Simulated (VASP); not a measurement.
# Cu5C2 in VASP: a series of runs

One slab, Cu5C2, is run at these levels: PBE+D3(BJ), PBE+D4, PBE+TS; tasks: single point.

Everything below comes from runs of VASP 6.6.1. Logs are shortened: lines on timing, memory, paths and dates and some standing lists are left out, and cuts for length are marked.

## 1. The structure

The cell holds a slab with vacuum, 7 atoms: a = 2.556 Å, b = 2.556 Å, c = 29.348 Å, α = 90.00°, β = 90.00°, γ = 120.00°.

The cell was built by a generator and needn't be a form met in nature.

## 2. Single point, PBE+D3(BJ)

Input file INCAR:

```
SYSTEM = Cu5C2
PREC = Accurate
ENCUT = 520
EDIFF = 1E-6
ISMEAR = -1
SIGMA = 0.05
LREAL = .FALSE.
LASPH = .TRUE.
NELM = 100
ALGO = Fast
ISIF = 2
LWAVE = .FALSE.
LCHARG = .FALSE.
GGA = PE
IVDW = 12
NBANDS = 40
```

Input file KPOINTS:

```
regular mesh
0
G
  12 12 1
  0 0 0
```

Input file POSCAR:

```
Cu5C2
1.0
    2.5560000000      0.0000000000      0.0000000000
   -1.2780000000      2.2135609321      0.0000000000
    0.0000000000      0.0000000000     29.3480000000
Cu C
5 2
Direct
    0.0000000000      0.0000000000      0.2214801690
    0.3333333333      0.6666666667      0.2925923402
    0.6666666667      0.3333333333      0.3637045114
    0.0000000000      0.0000000000      0.4348166826
    0.3333333333      0.6666666667      0.5059288538
    0.3333333333      0.6666666667      0.7785198310
    0.6666666667      0.3333333333      0.7785198310
```

Potentials or basis: VASP PAW PBE potentials, release 64 (Cu, C).

Run with:

```
> cat potpaw_PBE.64/Cu/POTCAR potpaw_PBE.64/C/POTCAR > POTCAR
> mpirun -np 1 vasp_std > vasp.out
```

OUTCAR:

```text
SYSTEM = Cu5C2
   PREC = Accurate
   ENCUT = 520
   EDIFF = 1E-6
   ISMEAR = -1
   LREAL = .FALSE.
   LASPH = .TRUE.
   NELM = 100
   ISIF = 2
   GGA = PE
   IVDW = 12
 IVDW          = 12

 ion  position               nearest neighbor table
   1  0.000  0.000  0.221-   2 2.56   2 2.56   2 2.56
   2  0.333  0.667  0.293-   1 2.56   3 2.56   3 2.56   1 2.56   1 2.56   3 2.56
   3  0.667  0.333  0.364-   2 2.56   4 2.56   2 2.56   4 2.56   4 2.56   2 2.56
   4  0.000  0.000  0.435-   3 2.56   5 2.56   3 2.56   5 2.56   3 2.56   5 2.56
   5  0.333  0.667  0.506-   4 2.56   4 2.56   4 2.56
   6  0.333  0.667  0.779-   7 1.48   7 1.48   7 1.48
   7  0.667  0.333  0.779-   6 1.48   6 1.48   6 1.48

  LATTYP: Found a hexagonal cell.
 ALAT       =     2.5560000000
 C/A-ratio  =    11.4820031299

  Lattice vectors:

 A1 = (   2.5560000000,   0.0000000000,   0.0000000000)
 A2 = (  -1.2780000000,   2.2135609321,   0.0000000000)
 A3 = (   0.0000000000,   0.0000000000,  29.3480000000)

Analysis of symmetry for initial positions (statically):
=====================================================================
 Subroutine PRICEL returns:
 Original cell was already a primitive cell.

 Routine SETGRP: Setting up the symmetry group for a
 hexagonal supercell.

 Subroutine GETGRP returns: Found  6 space group operations
 (whereof  6 operations were pure point group operations)
 out of a pool of 24 trial point group operations.

The static configuration has the point symmetry C_3v.

Analysis of symmetry for dynamics (positions and initial velocities):
=====================================================================
 Subroutine PRICEL returns:
 Original cell was already a primitive cell.

 Routine SETGRP: Setting up the symmetry group for a
 hexagonal supercell.

 Subroutine GETGRP returns: Found  6 space group operations
 (whereof  6 operations were pure point group operations)
 out of a pool of 24 trial point group operations.

The dynamic configuration has the point symmetry C_3v.

 Subroutine INISYM returns: Found  6 space group operations
 (whereof  6 operations are pure point group operations),
 and found     1 'primitive' translations

----------------------------------------------------------------------------------------

                                     Primitive cell

[... 97 lines left out ...]
   NSW    =      0    number of steps for IOM
   IBRION =     -1    ionic relax: 0-MD 1-quasi-New 2-CG
   NFREE  =      0    steps in history (QN), initial steepest desc. (CG)
   ISIF   =      2    stress and relaxation
   ISYM   =      2    0-nonsym 1-usesym 2-fastsym
   POTIM  = 0.5000    time-step for ionic-motion
   TEBEG  =    0.0;   TEEND  =   0.0 temperature during run
   PSTRESS=    0.0 pullay stress
   NELECT =      63.0000    total number of electrons
   NUPDOWN=      -1.0000    fix difference up-down
   EMIN   =  10.00;   EMAX   =-10.00  energy-range for DOS
   EFERMI =   0.00;   METHOD = LEGACY
   ISMEAR =    -1;   SIGMA  =   0.05  broadening in eV -4-tet -1-fermi 0-gaus
   EFERMI_NEDOS =   21; number of points for ismear=-14 and -15
   IALGO  =     68    algorithm
   IMIX   =      4    mixing-type and parameters
     AMIX     =   0.40;   BMIX     =  1.00
     AMIX_MAG =   1.60;   BMIX_MAG =  1.00
  volume/ion in A,a.u.               =      23.72       160.08
  Fermi-wavevector in a.u.,A,eV,Ry     =   1.185163  2.239633 19.110896  1.404611
  Thomas-Fermi vector in A             =   2.321362
   LORBIT       =      0    0 simple, 1 ext, 2 COOP (PROOUT), +10 PAW based schemes
   GGA     = PE    functional components
   LHFCALC =     F    Hartree Fock is set to
   AEXX    =    0.0000 exact exchange contribution
   IVDW    =    12    specifies the selected vdW correction
   LEPSILON=     F    determine dielectric tensor
   LRPA    =     F    only Hartree local field effects (RPA)
 non-spin polarized calculation
 RMM-DIIS sequential band-by-band and
  energy-cutoff  :      520.00
  volume of cell :      166.05
 maximum number of plane-waves:      4496
 NGX is ok and might be reduce to    20
   NGX =  9   NGY =  9   NGZ =109

 number of electron      63.0000011 magnetization

 Free energy of the ion-electron system (eV)
  ---------------------------------------------------
  ext. energy  EPLUGINS =         0.00000000
  ---------------------------------------------------
  free energy    TOTEN  =       -35.99780634 eV

  energy without entropy =      -35.97909959  energy(sigma->0) =      -35.98845296

 E-fermi :   0.7164     XC(G=0):  -6.5395

 val. band max:        0.6646219962   @ k =   0.1667   0.1667   0.0000
 cond. band min:       0.7226898630   @ k =   0.3333   0.3333   0.0000
 fundamental gap:      0.0580678668
 Fermi energy:         0.7164463081

 k-point     1 :       0.0000    0.0000    0.0000
  band No.  band energies     occupation
      1     -17.9539      2.00000
      2      -8.2656      2.00000
      3      -7.4163      2.00000
      4      -6.1948      2.00000
      5      -6.0809      2.00000
      6      -4.8436      2.00000
[... 806 lines left out ...]
     39       6.7204      0.00000
     40       7.3610      0.00000

------------------------ aborting loop because EDIFF is reached ----------------------------------------

 Edisp (eV)   -2.47255

 E8    (eV) :    -1.0668

  FORCE on cell =-STRESS in cart. coord.  units (eV):
  Direction    XX          YY          ZZ          XY          YZ          ZX
  --------------------------------------------------------------------------------------
  -------------------------------------------------------------------------------------
  Total      -7.20276    -7.20276    -1.81861     0.00000     0.00000     0.00000
  in kB     -69.49897   -69.49897   -17.54764     0.00000     0.00000     0.00000
  external pressure =      -52.18 kB  Pullay stress =        0.00 kB

 VOLUME and BASIS-vectors are now :
 -----------------------------------------------------------------------------
  energy-cutoff  :      520.00
  volume of cell :      166.05
      direct lattice vectors                 reciprocal lattice vectors
     2.556000000  0.000000000  0.000000000     0.391236307  0.225880387  0.000000000
    -1.278000000  2.213560932  0.000000000     0.000000000  0.451760774  0.000000000
     0.000000000  0.000000000 29.348000000     0.000000000  0.000000000  0.034073872

 POSITION                                       TOTAL-FORCE (eV/Angst)
 -----------------------------------------------------------------------------------
      0.00000      0.00000      6.50000        -0.000000      0.000000      0.161506
     -0.00000      1.47571      8.58700         0.000000     -0.000000      0.099975
      1.27800      0.73785     10.67400         0.000000     -0.000000      0.000576
      0.00000      0.00000     12.76100        -0.000000      0.000000     -0.097795
     -0.00000      1.47571     14.84800        -0.000000      0.000000     -0.160125
     -0.00000      1.47571     22.84800        -0.000000      0.000000     -0.002061
      1.27800      0.73785     22.84800        -0.000000      0.000000     -0.002076
 -----------------------------------------------------------------------------------
    total drift:                                0.000002     -0.000001     -0.000740

  FREE ENERGIE OF THE ION-ELECTRON SYSTEM (eV)
  ---------------------------------------------------
  free  energy   TOTEN  =       -38.4703545933 eV

  energy  without entropy=      -38.4516478519  energy(sigma->0) =      -38.46100122
```

OSZICAR:

```text
N       E                     dE             d eps       ncg     rms          rms(c)
DAV:   1     0.580925486506E+03    0.58093E+03   -0.27327E+04  1520   0.198E+03
DAV:   2     0.393506153020E+02   -0.54157E+03   -0.51312E+03  1552   0.413E+02
DAV:   3    -0.366570647994E+02   -0.76008E+02   -0.69300E+02  2152   0.197E+02
[... 20 lines left out ...]
RMM:  24    -0.359977297348E+02   -0.10855E-03   -0.31947E-05  1842   0.468E-02    0.756E-03
RMM:  25    -0.359977864368E+02   -0.56702E-04   -0.16027E-05  1801   0.208E-02    0.394E-03
RMM:  26    -0.359978031315E+02   -0.16695E-04   -0.53779E-06  1442   0.203E-02    0.314E-03
RMM:  27    -0.359978056407E+02   -0.25092E-05   -0.18383E-06  1095   0.145E-02    0.117E-03
RMM:  28    -0.359978063354E+02   -0.69466E-06   -0.11947E-06  1033   0.113E-02
   1 F= -.38470355E+02 E0= -.38461001E+02  d E =-.187067E-01
```

It took 6.3 min on 1 thread of Intel Xeon Platinum 8259CL at 2.50GHz (Skylake/Cascade Lake), shared host; peak memory 0.34 GiB.

Results:

```
Free energy                : -38.4704 eV
Largest force              : 0.162 eV/Å
Band gap on the k mesh     : none (metal or under the smearing width)
Dispersion energy per atom : -0.353 eV
```

Forces on the atoms (eV/Å):
```
Cu   0.000  0.000  0.162
Cu   0.000  0.000  0.100
Cu   0.000  0.000  0.001
Cu   0.000  0.000 -0.098
Cu   0.000  0.000 -0.160
C    0.000  0.000 -0.002
C    0.000  0.000 -0.002
```

## 3. Single point, PBE+D4

Edit INCAR of step 2 so:

```diff
@@ -14,3 +14,3 @@
 GGA = PE
-IVDW = 12
+IVDW = 13
 NBANDS = 40
```

KPOINTS is that of step 2.

POSCAR is that of step 2.

Potentials or basis: VASP PAW PBE potentials, release 64 (Cu, C).

Run with:

```
> cat potpaw_PBE.64/Cu/POTCAR potpaw_PBE.64/C/POTCAR > POTCAR
> mpirun -np 1 vasp_std > vasp.out
```

OUTCAR:

```text
SYSTEM = Cu5C2
   PREC = Accurate
   ENCUT = 520
   EDIFF = 1E-6
   ISMEAR = -1
   LREAL = .FALSE.
   LASPH = .TRUE.
   NELM = 100
   ISIF = 2
   GGA = PE
   IVDW = 13

 ion  position               nearest neighbor table
   1  0.000  0.000  0.221-   2 2.56   2 2.56   2 2.56
   2  0.333  0.667  0.293-   1 2.56   3 2.56   3 2.56   1 2.56   1 2.56   3 2.56
   3  0.667  0.333  0.364-   2 2.56   4 2.56   2 2.56   4 2.56   4 2.56   2 2.56
   4  0.000  0.000  0.435-   3 2.56   5 2.56   3 2.56   5 2.56   3 2.56   5 2.56
   5  0.333  0.667  0.506-   4 2.56   4 2.56   4 2.56
   6  0.333  0.667  0.779-   7 1.48   7 1.48   7 1.48
   7  0.667  0.333  0.779-   6 1.48   6 1.48   6 1.48

  LATTYP: Found a hexagonal cell.
 ALAT       =     2.5560000000
 C/A-ratio  =    11.4820031299

  Lattice vectors:

 A1 = (   2.5560000000,   0.0000000000,   0.0000000000)
 A2 = (  -1.2780000000,   2.2135609321,   0.0000000000)
 A3 = (   0.0000000000,   0.0000000000,  29.3480000000)

[... 181 lines left out ...]

 val. band max:        0.6646219962   @ k =   0.1667   0.1667   0.0000
 cond. band min:       0.7226898630   @ k =   0.3333   0.3333   0.0000
 fundamental gap:      0.0580678668
 Fermi energy:         0.7164463081

 k-point     1 :       0.0000    0.0000    0.0000
  band No.  band energies     occupation
      1     -17.9539      2.00000
      2      -8.2656      2.00000
      3      -7.4163      2.00000
      4      -6.1948      2.00000
      5      -6.0809      2.00000
      6      -4.8436      2.00000
[... 806 lines left out ...]
     39       6.7204      0.00000
     40       7.3610      0.00000

------------------------ aborting loop because EDIFF is reached ----------------------------------------

  DFT-D4 for vdW energy calculation

  Edisp (eV):   -2.50912

  FORCE on cell =-STRESS in cart. coord.  units (eV):
  Direction    XX          YY          ZZ          XY          YZ          ZX
  --------------------------------------------------------------------------------------
  -------------------------------------------------------------------------------------
  Total      -7.12164    -7.12164    -1.73696     0.00000     0.00000     0.00000
  in kB     -68.71633   -68.71633   -16.75980     0.00000     0.00000     0.00000
  external pressure =      -51.40 kB  Pullay stress =        0.00 kB

 VOLUME and BASIS-vectors are now :
 -----------------------------------------------------------------------------
  energy-cutoff  :      520.00
  volume of cell :      166.05
      direct lattice vectors                 reciprocal lattice vectors
     2.556000000  0.000000000  0.000000000     0.391236307  0.225880387  0.000000000
    -1.278000000  2.213560932  0.000000000     0.000000000  0.451760774  0.000000000
     0.000000000  0.000000000 29.348000000     0.000000000  0.000000000  0.034073872

 POSITION                                       TOTAL-FORCE (eV/Angst)
 -----------------------------------------------------------------------------------
      0.00000      0.00000      6.50000        -0.000000      0.000000      0.160833
     -0.00000      1.47571      8.58700         0.000000     -0.000000      0.085168
      1.27800      0.73785     10.67400        -0.000000      0.000000      0.000204
      0.00000      0.00000     12.76100        -0.000000      0.000000     -0.084207
     -0.00000      1.47571     14.84800         0.000000      0.000000     -0.161503
     -0.00000      1.47571     22.84800        -0.000000     -0.000000     -0.000240
      1.27800      0.73785     22.84800        -0.000000      0.000000     -0.000254
 -----------------------------------------------------------------------------------
    total drift:                                0.000002     -0.000001     -0.000740

  FREE ENERGIE OF THE ION-ELECTRON SYSTEM (eV)
  ---------------------------------------------------
  free  energy   TOTEN  =       -38.5069279797 eV

  energy  without entropy=      -38.4882212383  energy(sigma->0) =      -38.49757461
```

OSZICAR:

```text
N       E                     dE             d eps       ncg     rms          rms(c)
DAV:   1     0.580925486506E+03    0.58093E+03   -0.27327E+04  1520   0.198E+03
DAV:   2     0.393506153020E+02   -0.54157E+03   -0.51312E+03  1552   0.413E+02
DAV:   3    -0.366570647994E+02   -0.76008E+02   -0.69300E+02  2152   0.197E+02
[... 20 lines left out ...]
RMM:  24    -0.359977297348E+02   -0.10855E-03   -0.31947E-05  1842   0.468E-02    0.756E-03
RMM:  25    -0.359977864368E+02   -0.56702E-04   -0.16027E-05  1801   0.208E-02    0.394E-03
RMM:  26    -0.359978031315E+02   -0.16695E-04   -0.53779E-06  1442   0.203E-02    0.314E-03
RMM:  27    -0.359978056407E+02   -0.25092E-05   -0.18383E-06  1095   0.145E-02    0.117E-03
RMM:  28    -0.359978063354E+02   -0.69466E-06   -0.11947E-06  1033   0.113E-02
   1 F= -.38506928E+02 E0= -.38497575E+02  d E =-.187067E-01
```

stdout:

```text
POSCAR found type information on POSCAR CuC
 POSCAR found :  2 types and       7 ions
 scaLAPACK will be used
 LDA part: xc-table for (Slater+PW92), standard interpolation
 POSCAR, INCAR and KPOINTS ok, starting setup
 FFT: planning ... GRIDC
 FFT: planning ... GRID_SOFT
 FFT: planning ... GRID
 WAVECAR not read
 entering main loop
```

Run time: 5.4 min. Hardware: 1 thread of Intel Xeon Platinum 8259CL at 2.50GHz (Skylake/Cascade Lake), shared host; peak memory 0.34 GiB.

Results:

```yaml
Free_energy: -38.5069 eV
Largest_force: 0.162 eV/Å
Band_gap_on_the_k_mesh: none (metal or under the smearing width)
Dispersion_energy_per_atom: -0.358 eV
```

Forces on the atoms (eV/Å):
```
Cu   0.000  0.000  0.161
Cu   0.000  0.000  0.085
Cu   0.000  0.000  0.000
Cu   0.000  0.000 -0.084
Cu   0.000  0.000 -0.162
C    0.000  0.000  0.000
C    0.000  0.000  0.000
```

## 4. Single point, PBE+TS

Edit INCAR of step 3 so:

```diff
@@ -14,3 +14,3 @@
 GGA = PE
-IVDW = 13
+IVDW = 2
 NBANDS = 40
```

KPOINTS is that of step 3.

POSCAR is that of step 3.

Run with:

```
> cat potpaw_PBE.64/Cu/POTCAR potpaw_PBE.64/C/POTCAR > POTCAR
> mpirun -np 1 vasp_std > vasp.out
```

Run time: 5.4 min. Hardware: 1 thread of Intel Xeon Platinum 8259CL at 2.50GHz (Skylake/Cascade Lake), shared host; peak memory 0.34 GiB.

It converged, with:

```yaml
Free_energy: -38.2505 eV
Largest_force: 0.167 eV/Å
Band_gap_on_the_k_mesh: none (metal or under the smearing width)
Hirshfeld_charges: Cu -0.01, +0.01, -0.00; C +0.00 e
Dispersion_energy_per_atom: -0.322 eV
```

Forces on the atoms (eV/Å):
```
Cu   0.000  0.000  0.167
Cu   0.000  0.000  0.166
Cu   0.000  0.000  0.001
Cu   0.000  0.000 -0.163
Cu   0.000  0.000 -0.165
C    0.000  0.000 -0.003
C    0.000  0.000 -0.003
```

Levels at points of the mesh, in eV from the Fermi level:
```tsv
k point	band 30	band 31	band 32	band 33	band 34	band 35
(0.00, 0.00, 0.00)	-1.67	-1.67	-1.57	-1.57	-0.98	-0.27
(0.50, 0.00, 0.00)	-0.32	0.53	1.11	1.46	1.60	1.63
```

Caveat: atom-pairwise D2, TS and ULG terms overbind metals.

## 5. Summary

```csv
level,gap on the mesh (eV),largest force (eV/Å)
PBE+D3(BJ),none,0.16
PBE+D4,none,0.16
PBE+TS,none,0.17
```

Alike in all rows: task single point; potentials or basis VASP PAW PBE potentials, release 64 (Cu, C); no spin polarisation; cell as given; k mesh 12 × 12 × 1; cutoff (eV) 520; smearing fermi-dirac 0.05 eV.

Every run on the cell as given and a fine mesh finds a metal.

Caveats: atom-pairwise D2, TS and ULG terms overbind metals (some runs).

Total energies depend on the potentials used, so only differences within one code and one set of settings carry meaning.
